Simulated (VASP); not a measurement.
Output of a VASP run:

**OSZICAR**
```
...
DAV:   2    -0.213023663511E+03   -0.18946E-03   -0.19780E-03  5008   0.167E-01    0.143E-02
DAV:   3    -0.213023668765E+03   -0.52541E-05   -0.10253E-04  4288   0.540E-02    0.106E-02
DAV:   4    -0.213023665761E+03    0.30039E-05   -0.15464E-05  2304   0.645E-02
  16 F= -.21302367E+03 E0= -.21302367E+03  d E =-.302369E-02
       N       E                     dE             d eps       ncg     rms          rms(c)
DAV:   1    -0.213017778805E+03    0.58900E-02   -0.17553E+00  3704   0.355E+00    0.159E-01
DAV:   2    -0.213024779834E+03   -0.70010E-02   -0.72510E-02  5096   0.112E+00    0.812E-02
DAV:   3    -0.213025169459E+03   -0.38963E-03   -0.55751E-03  4624   0.419E-01    0.598E-02
DAV:   4    -0.213025098954E+03    0.70506E-04   -0.60783E-04  4368   0.388E-01    0.366E-02
DAV:   5    -0.213025125229E+03   -0.26275E-04   -0.71761E-04  5432   0.154E-01    0.176E-02
DAV:   6    -0.213025131678E+03   -0.64490E-05   -0.24706E-04  4368   0.149E-01    0.137E-02
DAV:   7    -0.213025134347E+03   -0.26692E-05   -0.45509E-05  3320   0.238E-02
  17 F= -.21302513E+03 E0= -.21302513E+03  d E =-.146859E-02
       N       E                     dE             d eps       ncg     rms          rms(c)
DAV:   1    -0.213025124110E+03    0.75679E-05   -0.56943E-04  5496   0.114E-01    0.439E-03
DAV:   2    -0.213025129191E+03   -0.50807E-05   -0.49351E-05  3368   0.290E-02    0.226E-03
DAV:   3    -0.213025129537E+03   -0.34581E-06   -0.31084E-06  2208   0.118E-02    0.162E-03
DAV:   4    -0.213025129704E+03   -0.16753E-06   -0.76606E-07  2160   0.111E-02
  18 F= -.21302513E+03 E0= -.21302513E+03  d E =-.146394E-02
       N       E                     dE             d eps       ncg     rms          rms(c)
DAV:   1    -0.213024034921E+03    0.10946E-02   -0.40733E-01  3672   0.168E+00    0.811E-02
DAV:   2    -0.213025696593E+03   -0.16617E-02   -0.17516E-02  4664   0.545E-01    0.453E-02
DAV:   3    -0.213025809850E+03   -0.11326E-03   -0.17067E-03  4584   0.247E-01    0.304E-02
DAV:   4    -0.213025803308E+03    0.65415E-05   -0.25511E-04  4120   0.237E-01    0.201E-02
DAV:   5    -0.213025814439E+03   -0.11130E-04   -0.24542E-04  5120   0.857E-02    0.791E-03
DAV:   6    -0.213025817608E+03   -0.31698E-05   -0.64152E-05  3688   0.793E-02
  19 F= -.21302582E+03 E0= -.21302582E+03  d E =-.687904E-03
       N       E                     dE             d eps       ncg     rms          rms(c)
DAV:   1    -0.213025814993E+03   -0.55462E-06   -0.14063E-03  3840   0.105E-01    0.740E-03
DAV:   2    -0.213025823065E+03   -0.80716E-05   -0.84465E-05  3808   0.509E-02    0.440E-03
DAV:   3    -0.213025823558E+03   -0.49356E-06   -0.10452E-05  2120   0.374E-02    0.216E-03
DAV:   4    -0.213025823953E+03   -0.39463E-06   -0.36320E-06  2128   0.131E-02
  20 F= -.21302582E+03 E0= -.21302582E+03  d E =-.694248E-03
       N       E                     dE             d eps       ncg     rms          rms(c)
DAV:   1    -0.213024921662E+03    0.90190E-03   -0.37218E-01  3712   0.164E+00    0.686E-02
DAV:   2    -0.213026392292E+03   -0.14706E-02   -0.15204E-02  5044   0.468E-01    0.333E-02
DAV:   3    -0.213026450297E+03   -0.58005E-04   -0.88687E-04  4760   0.185E-01    0.253E-02
DAV:   4    -0.213026441478E+03    0.88193E-05   -0.10418E-04  4056   0.140E-01    0.144E-02
DAV:   5    -0.213026444615E+03   -0.31372E-05   -0.93388E-05  3990   0.463E-02
  21 F= -.21302644E+03 E0= -.21302644E+03  d E =-.620662E-03
```

File OUTCAR:
```
------------------------ aborting loop because EDIFF is reached ----------------------------------------
  FORCE on cell =-STRESS in cart. coord.  units (eV):
  Direction    XX          YY          ZZ          XY          YZ          ZX
  --------------------------------------------------------------------------------------
  Total        0.0198817      0.9746747     -3.4133844      0.0000000      0.0000000      0.0000000
  in kB        0.0367886      1.8035105     -6.3160302      0.0000000      0.0000000      0.0000000
  external PRESSURE =      -1.4919104 kB  Pullay stress =       0.0000000 kB
  volume of cell :      865.87
      direct lattice vectors                 reciprocal lattice vectors
     5.576606060  0.000000000  0.000000000     0.179320538  0.000000000  0.000000000
     0.000000000  5.240598240  0.000000000     0.000000000  0.190817909  0.000000000
     0.000000000  0.000000000 29.627891572     0.000000000  0.000000000  0.033751980
 POSITION                                       TOTAL-FORCE (eV/Angst)
 -----------------------------------------------------------------------------------
      0.73620      0.11467      8.57804         0.001630     -0.006910      0.004071
      4.84040      2.73497      8.57804        -0.001630     -0.006910      0.004071
      3.70212      5.22194      9.92169         0.002678      0.002846     -0.009303
      1.87448      2.60164      9.92169        -0.002678      0.002846     -0.009303
      0.92353      5.23188     11.60140        -0.001915      0.003795      0.009201
      4.65307      2.61158     11.60140         0.001915      0.003795      0.009201
      3.71847      5.23168     13.19654         0.006246     -0.006132     -0.004564
      1.85814      2.61138     13.19654        -0.006246     -0.006132     -0.004564
      0.92746      5.23575     14.81395        -0.002737     -0.002513     -0.000000
      4.64915      2.61545     14.81395         0.002737     -0.002513     -0.000000
      3.71847      5.23168     16.43135         0.006246     -0.006132      0.004564
      1.85814      2.61138     16.43135        -0.006246     -0.006132      0.004564
      0.92353      5.23188     18.02649        -0.001915      0.003795     -0.009201
      4.65307      2.61158     18.02649         0.001915      0.003795     -0.009201
      3.70212      5.22194     19.70620         0.002678      0.002846      0.009303
      1.87448      2.60164     19.70620        -0.002678      0.002846      0.009303
      0.73620      0.11467     21.04985         0.001630     -0.006910     -0.004071
      4.84040      2.73497     21.04985        -0.001630     -0.006910     -0.004071
      0.94359      1.94034      8.35158        -0.002367      0.012617      0.011066
      4.63302      4.56064      8.35158         0.002367      0.012617      0.011066
      3.71664      1.95356      9.96168        -0.015485      0.006937      0.007020
      1.85996      4.57386      9.96168         0.015485      0.006937      0.007020
      0.94078      1.96854     11.58341         0.000066     -0.001175      0.015965
      4.63583      4.58883     11.58341        -0.000066     -0.001175      0.015965
      3.71917      1.96761     13.20311        -0.007586     -0.011745     -0.010184
      1.85743      4.58791     13.20311         0.007586     -0.011745     -0.010184
      0.93165      1.96935     14.81395         0.007419      0.002043     -0.000000
      4.64496      4.58965     14.81395        -0.007419      0.002043     -0.000000
      3.71917      1.96761     16.42478        -0.007586     -0.011745      0.010184
      1.85743      4.58791     16.42478         0.007586     -0.011745      0.010184
      0.94078      1.96854     18.04448         0.000066     -0.001175     -0.015965
      4.63583      4.58883     18.04448        -0.000066     -0.001175     -0.015965
      3.71664      1.95356     19.66621        -0.015485      0.006937     -0.007020
      1.85996      4.57386     19.66621         0.015485      0.006937     -0.007020
      0.94359      1.94034     21.27631        -0.002367      0.012617     -0.011066
      4.63302      4.56064     21.27631         0.002367      0.012617     -0.011066
 -----------------------------------------------------------------------------------
    total drift:                                0.000000      0.073179     -0.000218
  FREE ENERGIE OF THE ION-ELECTRON SYSTEM (eV)
  ---------------------------------------------------
  free  energy   TOTEN  =      -213.0264446152 eV

  energy  without entropy=     -213.0264446152  energy(sigma->0) =     -213.02644462

 reached required accuracy - stopping structural energy minimisation
```
(Selected blocks of OUTCAR.)

### POSCAR
```
GaN(110) slab
1
    5.5766060597     0.0000000000     0.0000000000
   -0.0000000000     5.2405982405     0.0000000000
    0.0000000000     0.0000000000    29.6278915715
Ga N
18 18
Direct
  0.1528242389   0.0111633102   0.2845791298
  0.8471757611   0.5111633102   0.2845791298
  0.6693786233   0.9984038566   0.3359964009
  0.3306213767   0.4984038566   0.3359964009
  0.1648739022   0.0014412552   0.3912909758
  0.8351260978   0.5014412552   0.3912909758
  0.6672522245   0.9997102786   0.4455979846
  0.3327477755   0.4997102786   0.4455979846
  0.1662546215   0.0003528074   0.5000000000
  0.8337453785   0.5003528074   0.5000000000
  0.6672522245   0.9997102786   0.5544020154
  0.3327477755   0.4997102786   0.5544020154
  0.1648739022   0.0014412552   0.6087090242
  0.8351260978   0.5014412552   0.6087090242
  0.6693786233   0.9984038566   0.6640035991
  0.3306213767   0.4984038566   0.6640035991
  0.1528242389   0.0111633102   0.7154208702
  0.8471757611   0.5111633102   0.7154208702
  0.1630320053   0.3684444961   0.2819845733
  0.8369679947   0.8684444961   0.2819845733
  0.6628605433   0.3748859412   0.3364127602
  0.3371394567   0.8748859412   0.3364127602
  0.1666920773   0.3769923599   0.3917947045
  0.8333079227   0.8769923599   0.3917947045
  0.6663998739   0.3768535974   0.4456052889
  0.3336001261   0.8768535974   0.4456052889
  0.1667317644   0.3768570024   0.5000000000
  0.8332682356   0.8768570024   0.5000000000
  0.6663998739   0.3768535974   0.5543947111
  0.3336001261   0.8768535974   0.5543947111
  0.1666920773   0.3769923599   0.6082052955
  0.8333079227   0.8769923599   0.6082052955
  0.6628605433   0.3748859412   0.6635872398
  0.3371394567   0.8748859412   0.6635872398
  0.1630320053   0.3684444961   0.7180154267
  0.8369679947   0.8684444961   0.7180154267
```

Problem. Write an INCAR and KPOINTS that could have produced this output.

Solution. One answer among several that fit: the input of the run itself, PBE GGA, plane waves, VASP's PBE PAW potentials (set 64).

KPOINTS:
```
Automatic mesh
0
Gamma
4 4 1
0 0 0
```

INCAR:
```
SYSTEM = GaN(110) slab
PREC = Normal
ENCUT = 450
EDIFF = 1E-5
NELM = 100
ALGO = Normal
LREAL = Auto
LASPH = .TRUE.
ISMEAR = 0
SIGMA = 0.05
GGA = PE
LMAXMIX = 4
LWAVE = .TRUE.
LCHARG = .FALSE.
NELMIN = 4
LDIPOL = .TRUE.
IDIPOL = 3
DIPOL = 0.5 0.5 0.5
IBRION = 2
ISIF = 2
NSW = 120
EDIFFG = -0.03
```

POTCAR, in this order: Ga_d N (PBE.64 set). Program: vasp_std.

At this cut-off the stress carries a Pulay error, which pulls relaxed volumes low.

The cell is a thin slab with vacuum, built from GaN (wurtzite): (110) face.
